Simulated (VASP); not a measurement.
VASP runs on CaF$_{2}$ (fluorite) share one base input (PBE GGA, plane waves, VASP's PBE PAW potentials (set 64)) and change the settings named in each case.

INCAR:
```
! general
SYSTEM = CaF2
PREC   = Accurate
ENCUT  = 520
LREAL  = .False.
LASPH  = .True.

! electronic loop
EDIFF  = 1E-6
NELM   = 100
ALGO   = Normal

! smearing
ISMEAR = 0
SIGMA  = 0.05

! functional
GGA    = PE

! ions
ISIF   = 2

! output
LWAVE  = .False.
LCHARG = .False.
```

**KPOINTS**
```
Automatic mesh
0
Gamma
6 6 6
0 0 0
```

**POSCAR**
```
CaF2
2.737210
  0.0000000000   0.9787531830   0.9953960420
  1.0000000000   0.0000000000   0.9953960420
  1.0000000000   0.9787531830   0.0000000000
Ca F
1 2
Cart
  0.0000000000   0.0000000000   0.0000000000
  0.5000000000   0.4893765915   0.4976980210
  1.5260120000   1.4681297745   1.4930940629
```

POTCAR, in this order: Ca_sv F (PBE.64 set). Program: vasp_std.

```tsv
change	pressure (GPa)	gap on the mesh (eV)	electronic steps
base run	4.45	7.30	13
EDIFF = 1E-2	___	___	9
EDIFF = 1E-3	4.14	7.29	10
EDIFF = 1E-4	4.34	7.29	11
EDIFF = 1E-5	4.39	7.30	12
EDIFF = 1E-8	4.42	7.30	17
```

Task: What belongs in the gaps?

Result: 
- EDIFF = 1E-2, pressure (GPa): 3.81
- EDIFF = 1E-2, gap on the mesh (eV): 7.24

The base run's pressure lies +0.22 GPa from that at 650 eV (Pulay error).

Left out are runs that ran out of time, are held back, or changed the cell or the kind of run, fixed moments of cells without a moment, rows past the twelfth, gaps on odd meshes, pressures of charged cells and columns that move by less than the noise.

The compound is CaF2 in the fluorite structure. The cell was not relaxed at this level, it is distorted from the ideal structure.
